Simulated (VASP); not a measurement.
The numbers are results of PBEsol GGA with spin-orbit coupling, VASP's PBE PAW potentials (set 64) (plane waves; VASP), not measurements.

A VASP calculation is set up with these files.

**POSCAR**
```
TiAu4
1
   -3.2748300000     3.2748300000     1.9818300000
    3.2748300000    -3.2748300000     1.9818300000
    3.2748300000     3.2748300000    -1.9818300000
Ti Au
1 4
Direct
  0.0016540000   0.0083750000   0.0035100000
  0.7704300000   0.5887350000   0.3859600000
  0.2097530000   0.3931140000   0.5947150000
  0.6109360000   0.2160630000   0.8264630000
  0.4072270000   0.7937130000   0.1893520000
```

### INCAR
```
# general
SYSTEM         =  TiAu4
PREC           =  Accurate
ENCUT          =  300
LREAL          =  .False.
LASPH          =  .True.   # aspherical one-centre terms

# electronic loop
EDIFF          =  1E-6   # SCF stop (eV)
NELM           =  100   # most electronic steps
ALGO           =  Normal
LMAXMIX        =  6

# smearing
ISMEAR         =  0   # Gaussian
SIGMA          =  0.272   # width (eV)

# functional
GGA            =  PS   # PBEsol
GGA_COMPAT     =  .False.

# spin
MAGMOM         =  0.0 0.0 0.0 0.0 0.0 0.0 0.0 0.0 0.0 0.0 0.0 0.0 0.0 0.0 0.0
LSORBIT        =  .True.
LNONCOLLINEAR  =  .True.

# ions
ISIF           =  2

# output
LWAVE          =  .False.
LCHARG         =  .False.
LORBIT         =  11
```

KPOINTS:
```
Automatic mesh
0
Gamma
5 5 4
0 0 0
```

POTCAR, in this order: Ti_sv Au (PBE.64 set). Program: vasp_ncl.

Output

OSZICAR:
```
       N       E                     dE             d eps       ncg     rms          rms(c)
DAV:   1     0.410636990730E+03    0.41064E+03   -0.19910E+04 13242   0.122E+03
DAV:   2     0.770965576656E+01   -0.40293E+03   -0.38136E+03 14016   0.361E+02
DAV:   3    -0.279982197522E+02   -0.35708E+02   -0.34216E+02 17140   0.103E+02
DAV:   4    -0.302782938688E+02   -0.22801E+01   -0.22509E+01 18856   0.231E+01
DAV:   5    -0.303806240499E+02   -0.10233E+00   -0.10223E+00 16596   0.389E+00    0.223E+01
DAV:   6    -0.273656561740E+02    0.30150E+01   -0.12360E+01 15936   0.256E+01    0.115E+01
DAV:   7    -0.275668218206E+02   -0.20117E+00   -0.66772E+00 17866   0.205E+01    0.109E+01
DAV:   8    -0.268840874872E+02    0.68273E+00   -0.13206E+00 16768   0.919E+00    0.470E+00
DAV:   9    -0.268789260115E+02    0.51615E-02   -0.24014E-01 19896   0.279E+00    0.139E+00
DAV:  10    -0.268637002245E+02    0.15226E-01   -0.40782E-02 17430   0.155E+00    0.410E-01
DAV:  11    -0.268626665615E+02    0.10337E-02   -0.26072E-03 19856   0.304E-01    0.221E-01
DAV:  12    -0.268624765471E+02    0.19001E-03   -0.48597E-04 17522   0.135E-01    0.809E-02
DAV:  13    -0.268624052590E+02    0.71288E-04   -0.30159E-04 19726   0.119E-01    0.108E-02
DAV:  14    -0.268624065116E+02   -0.12526E-05   -0.13218E-05 14870   0.224E-02    0.727E-03
DAV:  15    -0.268624065814E+02   -0.69778E-07   -0.43559E-07  9672   0.444E-03
   1 F= -.26862407E+02 E0= -.26818778E+02  d E =-.872576E-01  mag=     0.0000     0.0000     0.0000
```

File OUTCAR:
```
------------------------ aborting loop because EDIFF is reached ----------------------------------------
  FORCE on cell =-STRESS in cart. coord.  units (eV):
  Direction    XX          YY          ZZ          XY          YZ          ZX
  --------------------------------------------------------------------------------------
  Total       -2.6410219     -2.6926267     -2.5035176      0.0060005      0.0832992     -0.2861318
  in kB      -49.7712649    -50.7437804    -47.1799338      0.1130815      1.5698118     -5.3922844
  external PRESSURE =     -49.2316597 kB  Pullay stress =       0.0000000 kB
  volume of cell :       85.02
      direct lattice vectors                 reciprocal lattice vectors
    -3.274830000  3.274830000  1.981830000     0.000000000  0.152679681  0.252292073
     3.274830000 -3.274830000  1.981830000     0.152679681  0.000000000  0.252292073
     3.274830000  3.274830000 -1.981830000     0.152679681  0.152679681  0.000000000
 POSITION                                       TOTAL-FORCE (eV/Angst)
 -----------------------------------------------------------------------------------
      0.03350     -0.01052      0.01292        -0.356179     -0.044325     -0.122295
      0.66893      1.85897      1.92873         0.096316      0.750702      0.440165
      2.54807      1.34711      0.01616         0.430895      0.029586     -0.248022
      1.41338      3.99967      0.00106        -0.491860     -0.358409      0.085589
      1.88577     -0.64558      2.00480         0.320828     -0.377555     -0.155437
 -----------------------------------------------------------------------------------
    total drift:                               -0.000059     -0.000051     -0.000139
  FREE ENERGIE OF THE ION-ELECTRON SYSTEM (eV)
  ---------------------------------------------------
  free  energy   TOTEN  =       -26.8624065814 eV

  energy  without entropy=      -26.7751489397  energy(sigma->0) =      -26.81877776

 total charge

# of ion       s       p       d       tot
------------------------------------------
    1        2.167   6.114   1.805  10.085
    2        0.612   0.435   8.650   9.697
    3        0.610   0.429   8.644   9.682
    4        0.609   0.421   8.646   9.676
    5        0.614   0.437   8.647   9.698
--------------------------------------------------
tot          4.612   7.835  36.391  48.839

 magnetization (x)

# of ion       s       p       d       tot
------------------------------------------
    1        0.000   0.000   0.000   0.000
    2       -0.000  -0.000  -0.000  -0.000
    3       -0.000  -0.000  -0.000  -0.000
    4       -0.000  -0.000  -0.000  -0.000
    5       -0.000  -0.000  -0.000  -0.000
--------------------------------------------------
tot         -0.000  -0.000   0.000   0.000

 magnetization (y)

# of ion       s       p       d       tot
------------------------------------------
    1        0.000   0.000   0.000   0.000
    2       -0.000  -0.000  -0.000  -0.000
    3       -0.000  -0.000  -0.000  -0.000
    4       -0.000  -0.000  -0.000  -0.000
    5       -0.000  -0.000  -0.000  -0.000
--------------------------------------------------
tot         -0.000  -0.000   0.000   0.000

 magnetization (z)

# of ion       s       p       d       tot
------------------------------------------
    1        0.000   0.000   0.000   0.000
    2       -0.000  -0.000  -0.000  -0.000
    3       -0.000  -0.000  -0.000  -0.000
    4       -0.000  -0.000  -0.000  -0.000
    5       -0.000  -0.000  -0.000  -0.000
--------------------------------------------------
tot         -0.000  -0.000   0.000   0.000

 Ion:    1  E_soc:     -0.0090551

 Ion:    2  E_soc:     -0.6254176

 Ion:    3  E_soc:     -0.6217472

 Ion:    4  E_soc:     -0.6195922

 Ion:    5  E_soc:     -0.6254225
```
(Selected blocks of OUTCAR.)

At this cut-off the stress carries a Pulay error, which pulls relaxed volumes low.

The structure comes from a computed database's TiAu4 entry; how it stands against other phases isn't given here. The cell was not relaxed at this level, atoms are displaced from their ideal sites. The k-mesh is coarse (spacing up to 0.37 per Å, 2π included), so the numbers may not be converged in it. The run is one of a series of settings (GGA_COMPAT = .FALSE., LNONCOLLINEAR = .TRUE., LSORBIT = .TRUE., MAGMOM = 0.0 0.0 0.0 0.0 0.0 0.0 0.0 0.0 0.0 0.0 0.0 0.0 0.0 0.0 0.0, program vasp_ncl against the base run), some of them coarse on purpose.
